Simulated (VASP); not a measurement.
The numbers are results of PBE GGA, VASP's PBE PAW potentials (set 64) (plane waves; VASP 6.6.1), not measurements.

A VASP calculation is set up with these files.

INCAR:
```
SYSTEM=ZrN(100) slab
PREC=Normal; ENCUT=450; LREAL=.FALSE.
LASPH=.TRUE.
EDIFF=1E-6; NELM=100; NELMIN=4
ALGO=Normal; LMAXMIX=4
ISMEAR=1; SIGMA=0.1
GGA=PE
LWAVE=.FALSE.; LCHARG=.FALSE.; LORBIT=11
LVHAR=.TRUE.
DIPOL=0.5 0.5 0.5
LDIPOL=.TRUE.; IDIPOL=3
```

**POSCAR**
```
ZrN(100) slab
1
    3.2496309098     0.0000000000     0.0000000000
    0.0000000000     3.2496309098     0.0000000000
    0.0000000000     0.0000000000    33.4340168745
Zr N
8 8
Direct
  0.0000000000   0.5000000000   0.2628033776
  0.5000000000   0.0000000000   0.3283675287
  0.0000000000   0.5000000000   0.3962633937
  0.5000000000   0.0000000000   0.4662645906
  1.0000000000   0.5000000000   0.5337354094
  0.5000000000   1.0000000000   0.6037366063
  1.0000000000   0.5000000000   0.6716324713
  0.5000000000   0.0000000000   0.7371966224
  0.0000000000   0.5000000000   0.3275822001
  0.5000000000   0.0000000000   0.2573353612
  0.0000000000   0.5000000000   0.4646918047
  0.5000000000   1.0000000000   0.3975098291
  1.0000000000   0.5000000000   0.6024901709
  0.5000000000   0.0000000000   0.5353081953
  1.0000000000   0.5000000000   0.7426646388
  0.5000000000   1.0000000000   0.6724177999
```

**KPOINTS**
```
Automatic mesh
0
Gamma
9 9 1
0 0 0
```

POTCAR, in this order: Zr_sv N (PBE.64 set). Program: vasp_std. Read from the step before: WAVECAR.

Output

**OUTCAR**
```
 ion  position               nearest neighbor table
   1  0.000  0.500  0.263-   9 2.17  10 2.31  10 2.31  10 2.31  10 2.31   2 3.18   2 3.18   2 3.18
                             2 3.18
   2  0.500  0.000  0.328-   9 2.30   9 2.30   9 2.30   9 2.30  12 2.31  10 2.37   1 3.18   1 3.18
                             1 3.18   1 3.18   3 3.23   3 3.23   3 3.23   3 3.23
   3  0.000  0.500  0.396-  11 2.29   9 2.30  12 2.30  12 2.30  12 2.30  12 2.30   2 3.23   2 3.23
                             2 3.23   2 3.23   4 3.28   4 3.28   4 3.28   4 3.28
   4  0.500  0.000  0.466-  11 2.30  11 2.30  11 2.30  11 2.30  12 2.30  14 2.31   5 3.22   5 3.22
                             5 3.22   5 3.22   3 3.28   3 3.28   3 3.28   3 3.28
   5  0.000  0.500  0.534-  14 2.30  14 2.30  14 2.30  14 2.30  13 2.30  11 2.31   4 3.22   4 3.22
                             4 3.22   4 3.22   6 3.28   6 3.28   6 3.28   6 3.28
   6  0.500  0.000  0.604-  14 2.29  16 2.30  13 2.30  13 2.30  13 2.30  13 2.30   7 3.23   7 3.23
                             7 3.23   7 3.23   5 3.28   5 3.28   5 3.28   5 3.28
   7  0.000  0.500  0.672-  16 2.30  16 2.30  16 2.30  16 2.30  13 2.31  15 2.37   8 3.18   8 3.18
                             8 3.18   8 3.18   6 3.23   6 3.23   6 3.23   6 3.23
   8  0.500  0.000  0.737-  16 2.17  15 2.31  15 2.31  15 2.31  15 2.31   7 3.18   7 3.18   7 3.18
                             7 3.18
   9  0.000  0.500  0.328-   1 2.17   3 2.30   2 2.30   2 2.30   2 2.30   2 2.30
  10  0.500  0.000  0.257-   1 2.31   1 2.31   1 2.31   1 2.31   2 2.37
  11  0.000  0.500  0.465-   3 2.29   4 2.30   4 2.30   4 2.30   4 2.30   5 2.31
  12  0.500  0.000  0.398-   3 2.30   3 2.30   3 2.30   3 2.30   4 2.30   2 2.31
  13  0.000  0.500  0.602-   6 2.30   6 2.30   6 2.30   6 2.30   5 2.30   7 2.31
  14  0.500  0.000  0.535-   6 2.29   5 2.30   5 2.30   5 2.30   5 2.30   4 2.31
  15  0.000  0.500  0.743-   8 2.31   8 2.31   8 2.31   8 2.31   7 2.37
  16  0.500  0.000  0.672-   8 2.17   6 2.30   7 2.30   7 2.30   7 2.30   7 2.30
  LATTYP: Found a simple tetragonal cell.
 ALAT       =     3.2496309098
 C/A-ratio  =    10.2885582402
 Subroutine PRICEL returns:
 Original cell was already a primitive cell.
 Subroutine GETGRP returns: Found 16 space group operations
The static configuration has the point symmetry D_2d.
 The point group associated with its full space group is D_4h.
The dynamic configuration has the point symmetry D_2d.
 Subroutine INISYM returns: Found 16 space group operations
 Subroutine IBZKPT returns following result:
 Found     15 irreducible k-points:

 Following reciprocal coordinates:
            Coordinates               Weight
  0.000000  0.000000  0.000000      1.000000
  0.111111  0.000000  0.000000      4.000000
  0.222222  0.000000  0.000000      4.000000
  0.333333  0.000000  0.000000      4.000000
  0.444444  0.000000  0.000000      4.000000
  0.111111  0.111111  0.000000      4.000000
  0.222222  0.111111  0.000000      8.000000
  0.333333  0.111111  0.000000      8.000000
  0.444444  0.111111  0.000000      8.000000
  0.222222  0.222222  0.000000      4.000000
  0.333333  0.222222  0.000000      8.000000
  0.444444  0.222222  0.000000      8.000000
  0.333333  0.333333  0.000000      4.000000
  0.444444  0.333333  0.000000      8.000000
  0.444444  0.444444  0.000000      4.000000
   k-points           NKPTS =     15   k-points in BZ     NKDIM =     15   number of bands    NBANDS=     81
   number of dos      NEDOS =    301   number of ions     NIONS =     16
   total plane-waves  NPLWV =  58320
   dimension x,y,z NGX =    18 NGY =   18 NGZ =  180
   dimension x,y,z NGXF=    36 NGYF=   36 NGZF=  360
   ions per type =               8   8
   PREC   = normal    normal or accurate (medium, high low for compatibility)
   ISTART =      1    job   : 0-new  1-cont  2-samecut
   ICHARG =      0    charge: 1-file 2-atom 10-const
   ISPIN  =      1    spin polarized calculation?
   LNONCOLLINEAR =      F non collinear calculations
   LSORBIT =      F    spin-orbit coupling
   INIWAV =      1    electr: 0-lowe 1-rand  2-diag
   ENCUT  =  450.0 eV  33.07 Ry    5.75 a.u.   5.62  5.62 57.83*2*pi/ulx,y,z
   NELM   =    100;   NELMIN=  4; NELMDL=  0     # of ELM steps
   EDIFF  = 0.1E-05   stopping-criterion for ELM
   LREAL  =      F    real-space projection
   NLSPLINE    = F    spline interpolate recip. space projectors
   LMAXMIX     =    4 max onsite mixed and CHGCAR
   VOSKOWN=      0    Vosko Wilk Nusair interpolation
...
```

### OSZICAR
```
       N       E                     dE             d eps       ncg     rms          rms(c)
DAV:   1    -0.161245283583E+03   -0.16125E+03   -0.75314E-04  2979   0.105E-01    0.317E-02
DAV:   2    -0.161246470006E+03   -0.11864E-02   -0.13131E-02  3409   0.440E-01    0.107E-01
DAV:   3    -0.161245156101E+03    0.13139E-02   -0.75809E-03  3539   0.340E-01    0.495E-03
DAV:   4    -0.161245163215E+03   -0.71140E-05   -0.60471E-05  2784   0.174E-02    0.245E-03
DAV:   5    -0.161245163263E+03   -0.47701E-07   -0.18882E-06  2219   0.438E-03
   1 F= -.16124516E+03 E0= -.16124489E+03  d E =-.834522E-03
```

**OUTCAR**
```
------------------------ aborting loop because EDIFF is reached ----------------------------------------
  FORCE on cell =-STRESS in cart. coord.  units (eV):
  Direction    XX          YY          ZZ          XY          YZ          ZX
  --------------------------------------------------------------------------------------
  Total       -5.5317729     -5.5317729     -1.7968161      0.0000000      0.0000000     -0.0000000
  in kB      -25.1025761    -25.1025761     -8.1537537      0.0000000      0.0000000     -0.0000000
  external PRESSURE =     -19.4529686 kB  Pullay stress =       0.0000000 kB
  volume of cell :      353.07
      direct lattice vectors                 reciprocal lattice vectors
     3.249630910  0.000000000  0.000000000     0.307727255  0.000000000  0.000000000
     0.000000000  3.249630910  0.000000000     0.000000000  0.307727255  0.000000000
     0.000000000  0.000000000 33.434016875     0.000000000  0.000000000  0.029909658
 POSITION                                       TOTAL-FORCE (eV/Angst)
 -----------------------------------------------------------------------------------
      0.00000      1.62482      8.78657        -0.000000      0.000000      0.013717
      1.62482      0.00000     10.97865        -0.000000      0.000000      0.017697
      0.00000      1.62482     13.24868        -0.000000      0.000000     -0.002786
      1.62482      0.00000     15.58910         0.000000      0.000000      0.016573
      0.00000      1.62482     17.84492        -0.000000      0.000000     -0.016573
      1.62482      0.00000     20.18534         0.000000      0.000000      0.002786
      0.00000      1.62482     22.45537         0.000000      0.000000     -0.017697
      1.62482      0.00000     24.64744         0.000000      0.000000     -0.013717
      0.00000      1.62482     10.95239        -0.000000     -0.000000      0.015971
      1.62482      0.00000      8.60375         0.000000      0.000000      0.008301
      0.00000      1.62482     15.53651        -0.000000     -0.000000      0.008417
      1.62482      0.00000     13.29035         0.000000      0.000000      0.006608
      0.00000      1.62482     20.14367        -0.000000      0.000000     -0.006608
      1.62482      0.00000     17.89750        -0.000000      0.000000     -0.008417
      0.00000      1.62482     24.83026        -0.000000     -0.000000     -0.008301
      1.62482      0.00000     22.48163        -0.000000      0.000000     -0.015971
 -----------------------------------------------------------------------------------
    total drift:                                0.000000      0.000000     -0.000000
  FREE ENERGIE OF THE ION-ELECTRON SYSTEM (eV)
  ---------------------------------------------------
  free  energy   TOTEN  =      -161.2451632625 eV

  energy  without entropy=     -161.2443287405  energy(sigma->0) =     -161.24488509

 total charge

# of ion       s       p       d       tot
------------------------------------------
    1        2.163   6.011   1.638   9.811
    2        2.156   6.025   1.706   9.887
    3        2.159   6.029   1.651   9.839
    4        2.159   6.027   1.666   9.851
    5        2.159   6.027   1.666   9.851
    6        2.159   6.029   1.651   9.839
    7        2.156   6.025   1.706   9.887
    8        2.163   6.011   1.638   9.811
    9        1.251   2.463   0.000   3.713
   10        1.251   2.389   0.000   3.640
   11        1.247   2.455   0.000   3.703
   12        1.247   2.457   0.000   3.703
   13        1.247   2.457   0.000   3.703
   14        1.247   2.455   0.000   3.703
   15        1.251   2.389   0.000   3.640
   16        1.251   2.463   0.000   3.713
--------------------------------------------------
tot         27.265  67.710  13.321 108.296
```
(Selected blocks of OUTCAR.)

OUTCAR:
```
 val. band max:        5.4506595807   @ k =   0.4444   0.2222   0.0000

 cond. band min:       5.5002966705   @ k =   0.1111   0.0000   0.0000


 Fermi energy:         5.4556405329

 k-point     1 :       0.0000    0.0000    0.0000
  band No.  band energies     occupation
      1     -44.1825      2.00000
      2     -44.1824      2.00000
      3     -44.1191      2.00000
      4     -44.1073      2.00000
      5     -44.0264      2.00000
      6     -43.9397      2.00000
      7     -43.8887      2.00000
      8     -43.8876      2.00000
      9     -22.6450      2.00000
     10     -22.6288      2.00000
     11     -22.5554      2.00000
     12     -22.4536      2.00000
     13     -22.2462      2.00000
     14     -22.0897      2.00000
     15     -22.0897      2.00000
     16     -22.0700      2.00000
     17     -22.0700      2.00000
     18     -22.0153      2.00000
     19     -22.0153      2.00000
     20     -21.9833      2.00000
     21     -21.9833      2.00000
     22     -21.9766      2.00000
     23     -21.9147      2.00000
     24     -21.9147      2.00000
     25     -21.8262      2.00000
     26     -21.7877      2.00000
     27     -21.7877      2.00000
     28     -21.7495      2.00000
     29     -21.7422      2.00000
     30     -21.7422      2.00000
     31     -21.7296      2.00000
     32     -21.7296      2.00000
     33     -10.6826      2.00000
     34     -10.5153      2.00000
     35     -10.2547      2.00000
     36     -10.1434      2.00000
     37      -9.9685      2.00000
     38      -9.9525      2.00000
     39      -9.4259      2.00000
     40      -9.4191      2.00000
     41      -0.3024      2.00000
     42      -0.2965      2.00000
     43       0.0896      2.00000
     44       0.4397      2.00000
     45       0.8112      2.00000
     46       1.3729      2.00000
     47       1.7075      2.00000
     48       1.9820      2.00000
     49       1.9820      2.00000
     50       1.9919      2.00000
     51       1.9919      2.00000
...
```

At this cut-off the stress carries a Pulay error, which pulls relaxed volumes low.

The cell is a thin slab with vacuum, built from ZrN (rock salt): (100) face.
